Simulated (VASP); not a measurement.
# Si3I in VASP: work function with PBE

Aim: the work function of Si3I with PBE.

Everything below comes from runs of VASP 6.6.1. Logs are shortened: lines on timing, memory, paths and dates and some standing lists are left out, and cuts for length are marked.

### Step 1. Starting point

The cell holds a slab with vacuum, 8 atoms: a = 3.867 Å, b = 3.867 Å, c = 26.024 Å, α = 90.00°, β = 90.00°, γ = 120.00°.

The cell was built by a generator and needn't be a form met in nature.

### Step 2. Work function, PBE

INCAR reads:

```
SYSTEM = Si3I
PREC = Accurate
ENCUT = 520
EDIFF = 1E-6
ISMEAR = 0
SIGMA = 0.03
LREAL = .FALSE.
LASPH = .TRUE.
NELM = 60
ALGO = Fast
ISIF = 2
LWAVE = .FALSE.
LCHARG = .TRUE.
LDIPOL = .TRUE.
IDIPOL = 3
DIPOL = 0.5 0.5 0.500
GGA = PE
LVHAR = .TRUE.
LVACPOTAV = .TRUE.
KPAR = 2
```

KPOINTS reads:

```
regular mesh
0
G
  8 8 1
  0 0 0
```

POSCAR reads:

```
Si3I                                    
1.0
    3.8668983000      0.0000000000      0.0000000000
   -1.9334491000      3.3488322000      0.0000000000
    0.0000000000      0.0000000000     26.0239786400
  Si              I             
     6     2
Direct
     0.0000000000000000    0.0000000000000000    0.3642516815507674
     0.6666669999999968    0.3333330000000032    0.3937925349061820
     0.6666669999999968    0.3333330000000032    0.4848136809519311
     0.3333330000000032    0.6666669999999968    0.5151863190480690
     0.3333330000000032    0.6666669999999968    0.6062074650938181
     0.0000000000000000    0.0000000000000000    0.6357483184492329
     0.0000000000000000    0.0000000000000000    0.7304317014884089
     0.0000000000000000    0.0000000000000000    0.2695682985115912
```

Potentials or basis: VASP PAW PBE potentials, release 64 (Si, I).

Command:

```bash
cat potpaw_PBE.64/Si/POTCAR potpaw_PBE.64/I/POTCAR > POTCAR
mpirun -np 2 vasp_std > vasp.out
```

OUTCAR:

```text
SYSTEM = Si3I
   PREC = Accurate
   ENCUT = 520
   EDIFF = 1E-6
   ISMEAR = 0
   LREAL = .FALSE.
   LASPH = .TRUE.
   NELM = 60
   ISIF = 2
   GGA = PE

 ion  position               nearest neighbor table
   1  0.000  0.000  0.364-   2 2.36   2 2.36   2 2.36   8 2.46
   2  0.667  0.333  0.394-   1 2.36   1 2.36   1 2.36   3 2.37
   3  0.667  0.333  0.485-   4 2.37   4 2.37   4 2.37   2 2.37
   4  0.333  0.667  0.515-   3 2.37   3 2.37   3 2.37   5 2.37
   5  0.333  0.667  0.606-   6 2.36   6 2.36   6 2.36   4 2.37
   6  0.000  0.000  0.636-   5 2.36   5 2.36   5 2.36   7 2.46
   7  0.000  0.000  0.730-   6 2.46
   8  0.000  0.000  0.270-   1 2.46

  LATTYP: Found a hexagonal cell.
 ALAT       =     3.8668983000
 C/A-ratio  =     6.7299361455

  Lattice vectors:

 A1 = (   3.8668983000,   0.0000000000,   0.0000000000)
 A2 = (  -1.9334491000,   3.3488322000,   0.0000000000)
 A3 = (   0.0000000000,   0.0000000000,  26.0239786400)

Analysis of symmetry for initial positions (statically):
=====================================================================
 Subroutine PRICEL returns:
 Original cell was already a primitive cell.

 Routine SETGRP: Setting up the symmetry group for a
 hexagonal supercell.

 Subroutine GETGRP returns: Found 12 space group operations
 (whereof 12 operations were pure point group operations)
 out of a pool of 24 trial point group operations.

The static configuration has the point symmetry D_3d.

Analysis of symmetry for dynamics (positions and initial velocities):
=====================================================================
 Subroutine PRICEL returns:
 Original cell was already a primitive cell.

 Routine SETGRP: Setting up the symmetry group for a
 hexagonal supercell.

 Subroutine GETGRP returns: Found 12 space group operations
 (whereof 12 operations were pure point group operations)
 out of a pool of 24 trial point group operations.

The dynamic configuration has the point symmetry D_3d.

 Subroutine INISYM returns: Found 12 space group operations
 (whereof 12 operations are pure point group operations),
 and found     1 'primitive' translations

----------------------------------------------------------------------------------------

                                     Primitive cell

  volume of cell :     336.9999

  direct lattice vectors                    reciprocal lattice vectors
     3.866898300  0.000000000  0.000000000     0.258605198  0.149305775  0.000000000
    -1.933449100  3.348832200  0.000000000     0.000000000  0.298611558  0.000000000
     0.000000000  0.000000000 26.023978640     0.000000000  0.000000000  0.038426100

  length of vectors
     3.866898300  3.866898308 26.023978640     0.298611558  0.298611558  0.038426100

  position of ions in fractional coordinates (direct lattice)
     0.000000000  0.000000000  0.364251682
     0.666667000  0.333333000  0.393792535
     0.666667000  0.333333000  0.484813681
     0.333333000  0.666667000  0.515186319
     0.333333000  0.666667000  0.606207465
     0.000000000  0.000000000  0.635748318
     0.000000000  0.000000000  0.730431701
     0.000000000  0.000000000  0.269568299

  ion indices of the primitive-cell ions
   primitive index   ion index
                 1           1
                 2           2
                 3           3
                 4           4
                 5           5
                 6           6
                 7           7
                 8           8

----------------------------------------------------------------------------------------

 KPOINTS: regular mesh

Automatic generation of k-mesh.
 Grid dimensions read from file:
 generate k-points for:    8    8    1

 Generating k-lattice:

  Cartesian coordinates                     Fractional coordinates (reciprocal lattice)
     0.032325650  0.018663222  0.000000000     0.125000000  0.000000000  0.000000000
     0.000000000  0.037326445  0.000000000     0.000000000  0.125000000  0.000000000
     0.000000000  0.000000000  0.038426100     0.000000000  0.000000000  1.000000000

  Length of vectors
     0.037326445  0.037326445  0.038426100

  Shift w.r.t. Gamma in fractional coordinates (k-lattice)
     0.000000000  0.000000000  0.000000000

 Subroutine IBZKPT returns following result:
 ===========================================

 Found     10 irreducible k-points:

 Following reciprocal coordinates:
            Coordinates               Weight
  0.000000  0.000000  0.000000      1.000000
  0.125000  0.000000  0.000000      6.000000
  0.250000  0.000000  0.000000      6.000000
  0.375000  0.000000  0.000000      6.000000
  0.500000  0.000000  0.000000      3.000000
  0.125000  0.125000  0.000000      6.000000
  0.250000  0.125000  0.000000     12.000000
  0.375000  0.125000  0.000000     12.000000
  0.250000  0.250000  0.000000      6.000000
  0.375000  0.250000  0.000000      6.000000
   k-points           NKPTS =     10   k-points in BZ     NKDIM =     10   number of bands    NBANDS=     24
   number of dos      NEDOS =    301   number of ions     NIONS =      8
   total plane-waves  NPLWV = 176400
   dimension x,y,z NGX =    30 NGY =   30 NGZ =  196
   dimension x,y,z NGXF=    60 NGYF=   60 NGZF=  392
   ions per type =               6   2
   NGX,Y,Z   is equivalent  to a cutoff of  12.90, 12.90, 12.52 a.u.
   NGXF,Y,Z  is equivalent  to a cutoff of  25.80, 25.80, 25.04 a.u.
 SYSTEM =  Si3I
   PREC   = accura    normal or accurate (medium, high low for compatibility)
   ISTART =      0    job   : 0-new  1-cont  2-samecut
   ICHARG =      2    charge: 1-file 2-atom 10-const
   ISPIN  =      1    spin polarized calculation?
   LNONCOLLINEAR =      F non collinear calculations
   LSORBIT =      F    spin-orbit coupling
   LASPH  =      T    aspherical Exc in radial PAW
   ENCUT  =  520.0 eV  38.22 Ry    6.18 a.u.   7.19  7.19 48.39*2*pi/ulx,y,z
   NELM   =     60;   NELMIN=  2; NELMDL= -5     # of ELM steps
   EDIFF  = 0.1E-05   stopping-criterion for ELM
   LREAL  =      F    real-space projection
   EDIFFG = 0.1E-04   stopping-criterion for IOM
   NSW    =      0    number of steps for IOM
   IBRION =     -1    ionic relax: 0-MD 1-quasi-New 2-CG
   NFREE  =      0    steps in history (QN), initial steepest desc. (CG)
   ISIF   =      2    stress and relaxation
   ISYM   =      2    0-nonsym 1-usesym 2-fastsym
   POTIM  = 0.5000    time-step for ionic-motion
   TEBEG  =    0.0;   TEEND  =   0.0 temperature during run
   PSTRESS=    0.0 pullay stress
   NELECT =      38.0000    total number of electrons
   NUPDOWN=      -1.0000    fix difference up-down
   EMIN   =  10.00;   EMAX   =-10.00  energy-range for DOS
   EFERMI =   0.00;   METHOD = LEGACY
   ISMEAR =     0;   SIGMA  =   0.03  broadening in eV -4-tet -1-fermi 0-gaus
   EFERMI_NEDOS =   21; number of points for ismear=-14 and -15
   IALGO  =     68    algorithm
   IMIX   =      4    mixing-type and parameters
     AMIX     =   0.40;   BMIX     =  1.00
     AMIX_MAG =   1.60;   BMIX_MAG =  1.00
  volume/ion in A,a.u.               =      42.12       284.27
  Fermi-wavevector in a.u.,A,eV,Ry     =   0.790908  1.494600  8.510931  0.625536
  Thomas-Fermi vector in A             =   1.896343
   LORBIT       =      0    0 simple, 1 ext, 2 COOP (PROOUT), +10 PAW based schemes
   GGA     = PE    functional components
   LHFCALC =     F    Hartree Fock is set to
   AEXX    =    0.0000 exact exchange contribution
   IVDW    =     0    specifies the selected vdW correction
   LEPSILON=     F    determine dielectric tensor
   LRPA    =     F    only Hartree local field effects (RPA)
 non-spin polarized calculation
 RMM-DIIS sequential band-by-band and
 Gauss-broadening in eV      SIGMA  =   0.03
  energy-cutoff  :      520.00
  volume of cell :      337.00
 maximum number of plane-waves:      9111
 NGX is ok and might be reduce to    30
   NGX = 15   NGY = 15   NGZ = 97

 number of electron      37.9999999 magnetization

 dipolmoment           0.000000      0.000000     -0.000000 electrons x Angstroem

 Free energy of the ion-electron system (eV)
  ---------------------------------------------------
  ext. energy  EPLUGINS =         0.00000000
  ---------------------------------------------------
  free energy    TOTEN  =       -35.91747190 eV

  energy without entropy =      -35.91747190  energy(sigma->0) =      -35.91747190

 E-fermi :   1.4502     XC(G=0):  -5.6593

 val. band max:        1.3091719912   @ k =   0.0000   0.0000   0.0000
 cond. band min:       1.7609732433   @ k =   0.5000   0.0000   0.0000
 fundamental gap:      0.4518012521
 Fermi energy:         1.4501557726

 k-point     1 :       0.0000    0.0000    0.0000
  band No.  band energies     occupation
      1     -12.1128      2.00000
      2     -12.1046      2.00000
      3     -10.6378      2.00000
      4      -9.8029      2.00000
      5      -8.9851      2.00000
      6      -5.3574      2.00000
[... 16 lines left out ...]
     23       3.4739      0.00000
     24       3.8116      0.00000

 k-point     2 :       0.1250    0.0000    0.0000
  band No.  band energies     occupation
      1     -12.0166      2.00000
      2     -12.0098      2.00000
      3     -10.4682      2.00000
      4      -9.6408      2.00000
      5      -8.8159      2.00000
      6      -5.2875      2.00000
[... 16 lines left out ...]
     23       3.5579      0.00000
     24       4.1150      0.00000
[... 187 lines left out ...]
     23       4.2341      0.00000
     24       4.7939      0.00000

 k-point    10 :       0.3750    0.2500    0.0000
  band No.  band energies     occupation
      1     -11.2817      2.00000
      2     -11.2816      2.00000
      3      -8.0733      2.00000
      4      -7.7279      2.00000
      5      -6.7991      2.00000
      6      -6.6007      2.00000
[... 16 lines left out ...]
     23       4.1572      0.00000
     24       5.0528      0.00000

------------------------ aborting loop because EDIFF is reached ----------------------------------------

  FORCE on cell =-STRESS in cart. coord.  units (eV):
  Direction    XX          YY          ZZ          XY          YZ          ZX
  --------------------------------------------------------------------------------------
  -------------------------------------------------------------------------------------
  Total        3.7197514      3.7197515     -0.0259647      0.0000001     -0.0000000     -0.0000000
  in kB       17.6845765     17.6845769     -0.1234422      0.0000003     -0.0000000     -0.0000000
  external PRESSURE =      11.7485704 kB  Pullay stress =       0.0000000 kB

 VOLUME and BASIS-vectors are now :
 -----------------------------------------------------------------------------
  energy-cutoff  :      520.00
  volume of cell :      337.00
      direct lattice vectors                 reciprocal lattice vectors
     3.866898300  0.000000000  0.000000000     0.258605198  0.149305775  0.000000000
    -1.933449100  3.348832200  0.000000000     0.000000000  0.298611558  0.000000000
     0.000000000  0.000000000 26.023978640     0.000000000  0.000000000  0.038426100

 POSITION                                       TOTAL-FORCE (eV/Angst)
 -----------------------------------------------------------------------------------
      0.00000      0.00000      9.47928        -0.000000      0.000000     -0.000650
      1.93345      1.11628     10.24805        -0.000000     -0.000000     -0.000186
      1.93345      1.11628     12.61678         0.000000      0.000000     -0.003479
     -0.00000      2.23256     13.40720        -0.000000      0.000000      0.003479
     -0.00000      2.23256     15.77593        -0.000000      0.000000      0.000186
      0.00000      0.00000     16.54470         0.000000     -0.000000      0.000650
      0.00000      0.00000     19.00874         0.000000     -0.000000     -0.001306
      0.00000      0.00000      7.01524         0.000000      0.000000      0.001306
 -----------------------------------------------------------------------------------
    total drift:                               -0.000000     -0.000000      0.000000

  FREE ENERGIE OF THE ION-ELECTRON SYSTEM (eV)
  ---------------------------------------------------
  free  energy   TOTEN  =       -35.9174718972 eV

  energy  without entropy=      -35.9174718972  energy(sigma->0) =      -35.91747190

 vacuum level on the upper side and lower side of the slab         5.764         5.764
```

It took 88 s on 2 MPI ranks of Intel Xeon Platinum 8488C (Sapphire Rapids), shared host; peak memory 0.42 GiB.

What came out:

- Free energy: -35.9175 eV
- Largest force: 0.003 eV/Å
- Band gap on the k mesh: 0.45 eV, indirect (least direct gap 1.06 eV)
- Ionisation potential of the upper face: 4.45 eV

Forces in eV/Å, atoms in the order of the input:
```
Si   0.000  0.000 -0.001
Si   0.000  0.000  0.000
Si   0.000  0.000 -0.003
Si   0.000  0.000  0.003
Si   0.000  0.000  0.000
Si   0.000  0.000  0.001
I    0.000  0.000 -0.001
I    0.000  0.000  0.001
```

Caveat: spin-orbit coupling is left out, which moves the levels of the heavy elements.
